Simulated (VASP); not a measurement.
These are optB86b-vdW, VASP's PBE PAW potentials (set 64) (plane waves; VASP 6.6.1) values and carry that method's errors.

A VASP calculation is set up with these files.

**INCAR**
```
SYSTEM  =  VN
PREC  =  Accurate; ENCUT  =  520; LREAL  =  .FALSE.
LASPH  =  .TRUE.
EDIFF  =  1E-7; NELM  =  100; ALGO  =  Normal
LMAXMIX  =  4
ISMEAR  =  1; SIGMA  =  0.1
GGA  =  MK; LUSE_VDW  =  .TRUE.; AGGAC  =  0.0
PARAM1  =  0.1234; PARAM2  =  1.0
ISIF  =  2
LWAVE  =  .FALSE.; LCHARG  =  .FALSE.
```

**POSCAR**
```
VN
1
    0.0000000000     2.0081530023     2.0081530023
    2.0081530023     0.0000000000     2.0081530023
    2.0081530023     2.0081530023     0.0000000000
V N
1 1
Direct
  0.0000000000   0.0000000000   0.0000000000
  0.5000000000   0.5000000000   0.5000000000
```

File KPOINTS:
```
Automatic mesh
0
Gamma
15 15 15
0 0 0
```

POTCAR, in this order: V_sv N (PBE.64 set). Program: vasp_std.

What VASP printed:

OSZICAR:
```
       N       E                     dE             d eps       ncg     rms          rms(c)
DAV:   1     0.152700082107E+03    0.15270E+03   -0.10160E+04  3120   0.160E+03
DAV:   2    -0.131279106765E+02   -0.16583E+03   -0.16049E+03  3365   0.430E+02
DAV:   3    -0.203948852654E+02   -0.72670E+01   -0.71857E+01  3369   0.926E+01
DAV:   4    -0.204894357976E+02   -0.94551E-01   -0.94449E-01  3530   0.103E+01
DAV:   5    -0.204905266790E+02   -0.10909E-02   -0.10908E-02  3464   0.995E-01    0.348E+01
DAV:   6    -0.161697255413E+02    0.43208E+01   -0.30287E+01  3909   0.741E+01    0.933E+00
DAV:   7    -0.153519616322E+02    0.81776E+00   -0.67559E+00  3567   0.349E+01    0.114E+01
DAV:   8    -0.152684185245E+02    0.83543E-01   -0.81654E-01  3309   0.141E+01    0.196E+00
DAV:   9    -0.152299866801E+02    0.38432E-01   -0.10710E-01  3633   0.515E+00    0.287E-01
DAV:  10    -0.152300170127E+02   -0.30333E-04   -0.62063E-03  3255   0.955E-01    0.271E-01
DAV:  11    -0.152299130863E+02    0.10393E-03   -0.48608E-04  3200   0.297E-01    0.542E-02
DAV:  12    -0.152299229318E+02   -0.98455E-05   -0.11384E-04  3230   0.108E-01    0.686E-02
DAV:  13    -0.152299131620E+02    0.97698E-05   -0.39976E-05  3210   0.594E-02    0.614E-03
DAV:  14    -0.152299132810E+02   -0.11896E-06   -0.94510E-07  3245   0.125E-02    0.238E-03
DAV:  15    -0.152299132306E+02    0.50331E-07   -0.23017E-07  2275   0.743E-03
   1 F= -.15229913E+02 E0= -.15229587E+02  d E =-.978825E-03
```

File OUTCAR:
```
------------------------ aborting loop because EDIFF is reached ----------------------------------------
  FORCE on cell =-STRESS in cart. coord.  units (eV):
  Direction    XX          YY          ZZ          XY          YZ          ZX
  --------------------------------------------------------------------------------------
  Total        2.3342581      2.3342581      2.3342581     -0.0000000     -0.0000000      0.0000000
  in kB      230.9080440    230.9080440    230.9080440     -0.0000000     -0.0000000      0.0000000
  external PRESSURE =     230.9080440 kB  Pullay stress =       0.0000000 kB
  volume of cell :       16.20
      direct lattice vectors                 reciprocal lattice vectors
     0.000000000  2.008153002  2.008153002    -0.248985012  0.248985012  0.248985012
     2.008153002  0.000000000  2.008153002     0.248985012 -0.248985012  0.248985012
     2.008153002  2.008153002  0.000000000     0.248985012  0.248985012 -0.248985012
  FREE ENERGIE OF THE ION-ELECTRON SYSTEM (eV)
  ---------------------------------------------------
  free  energy   TOTEN  =       -15.2299132306 eV

  energy  without entropy=      -15.2289344060  energy(sigma->0) =      -15.22958696
```
(Selected blocks of OUTCAR.)

File OUTCAR:
```
 val. band max:       13.0327511894   @ k =  -0.4000   0.2667   0.1333

 cond. band min:      13.0438903002   @ k =  -0.3333   0.3333   0.1333


 Fermi energy:        13.0363049385

 k-point     1 :       0.0000    0.0000    0.0000
  band No.  band energies     occupation
      1     -52.1955      2.00000
      2     -25.8951      2.00000
      3     -25.8951      2.00000
      4     -25.8951      2.00000
      5      -5.4430      2.00000
      6      10.6762      2.00000
      7      10.6762      2.00000
      8      10.6762      2.00000
      9      11.3290      2.00000
     10      11.3290      2.00000
     11      11.3290      2.00000
     12      12.5444      2.00000
     13      12.5444      2.00000

 k-point     2 :       0.0667    0.0000    0.0000
  band No.  band energies     occupation
      1     -52.1909      2.00000
      2     -25.9248      2.00000
      3     -25.8977      2.00000
      4     -25.8977      2.00000
      5      -5.3407      2.00000
      6       9.9560      2.00000
      7      10.0913      2.00000
      8      10.0913      2.00000
      9      11.4976      2.00000
     10      11.4976      2.00000
     11      11.7983      2.00000
     12      13.1149      0.02719
     13      13.1149      0.02717

 k-point     3 :       0.1333    0.0000    0.0000
  band No.  band energies     occupation
      1     -52.1781      2.00000
      2     -26.0083      2.00000
      3     -25.9050      2.00000
      4     -25.9050      2.00000
      5      -5.0431      2.00000
      6       8.7982      2.00000
      7       9.1844      2.00000
      8       9.1844      2.00000
      9      11.7685      2.00000
     10      11.7685      2.00000
     11      12.3048      2.00000
     12      14.1971     -0.00000
     13      14.1971     -0.00000

 k-point     4 :       0.2000    0.0000    0.0000
  band No.  band energies     occupation
      1     -52.1591      2.00000
      2     -26.1296      2.00000
      3     -25.9157      2.00000
...
```

The compound is VN in the rock salt structure, which distorts at low temperature. This cell is one point of a volume scan, at 0.94 of the reference volume. The run is not spin-polarised, so no magnetic state was tried. VASP warned that the highest band is occupied, so more bands are needed.
